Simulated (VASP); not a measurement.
VASP runs on Ga2SrH2 (space group P-3m1) share one base input (PBE GGA, plane waves, VASP's PBE PAW potentials (set 64)) and change the settings named in each case.

File POSCAR:
```
Sr(GaH)2
1
    4.3773600000     0.0000000000     0.0000000000
   -2.1886800000     3.7909050000     0.0000000000
    0.0000000000     0.0000000000     4.7211000000
Sr Ga H
1 2 2
Direct
  0.0000000000   0.0000000000   0.0000000000
  0.3333330000   0.6666670000   0.4632100000
  0.6666670000   0.3333330000   0.5367900000
  0.3333330000   0.6666670000   0.1078300000
  0.6666670000   0.3333330000   0.8921700000
```

**INCAR**
```
! general
SYSTEM  = Sr(GaH)2
PREC    = Accurate
ENCUT   = 400   ! plane-wave cut-off (eV)
LREAL   = .FALSE.   ! projection in real space or not
LASPH   = .TRUE.   ! aspherical one-centre terms

! electronic loop
EDIFF   = 1E-6   ! SCF stop (eV)
NELM    = 100
ALGO    = Normal
LMAXMIX = 4   ! l cut-off of mixed one-centre charges

! smearing
ISMEAR  = 1   ! Methfessel-Paxton
SIGMA   = 0.1   ! width (eV)

! functional
GGA     = PE   ! PBE

! ions
ISIF    = 2   ! forces and stress, cell fixed

! output
LWAVE   = .FALSE.
LCHARG  = .FALSE.
```

KPOINTS:
```
Automatic mesh
0
Gamma
7 7 6
0 0 0
```

POTCAR, in this order: Sr_sv Ga_d H (PBE.64 set). Program: vasp_std.

```tsv
change	E(σ→0) (eV/atom)	−TS (eV)
base run	-3.2494	-0.0002
ISMEAR = 0, NELECT = 37.5, SIGMA = 0.05	-3.6078	-0.0014
ISMEAR = 0, NELECT = 37.9, SIGMA = 0.05	-3.3296	-0.0014
ISMEAR = 0, NELECT = 37.98, SIGMA = 0.05	-3.2662	-0.0006
ISMEAR = 0, NELECT = 38.02, SIGMA = 0.05	-3.2323	-0.0003
ISMEAR = 0, NELECT = 38.1, SIGMA = 0.05	?	?
ISMEAR = 0, NELECT = 38.5, SIGMA = 0.05	?	?
```

Q: Fill in the missing entries.

A: 
- ISMEAR = 0, NELECT = 38.1, SIGMA = 0.05, E(σ→0) (eV/atom): -3.1607
- ISMEAR = 0, NELECT = 38.1, SIGMA = 0.05, −TS (eV): -0.0015
- ISMEAR = 0, NELECT = 38.5, SIGMA = 0.05, E(σ→0) (eV/atom): -2.7745
- ISMEAR = 0, NELECT = 38.5, SIGMA = 0.05, −TS (eV): -0.0027

Charged cells carry a uniform compensating background. Their total energies depend on the code's zero of the average electrostatic potential, so the fall in energy as electrons are removed doesn't mean that the crystal is more stable when charged.

Left out are runs that ran out of time, are held back, or changed the cell or the kind of run, fixed moments of cells without a moment, rows past the twelfth, gaps on odd meshes, pressures of charged cells and columns that move by less than the noise.

The structure comes from a computed database's Ga2SrH2 entry (P-3m1); how it stands against other phases isn't given here. The cell was not relaxed at this level.
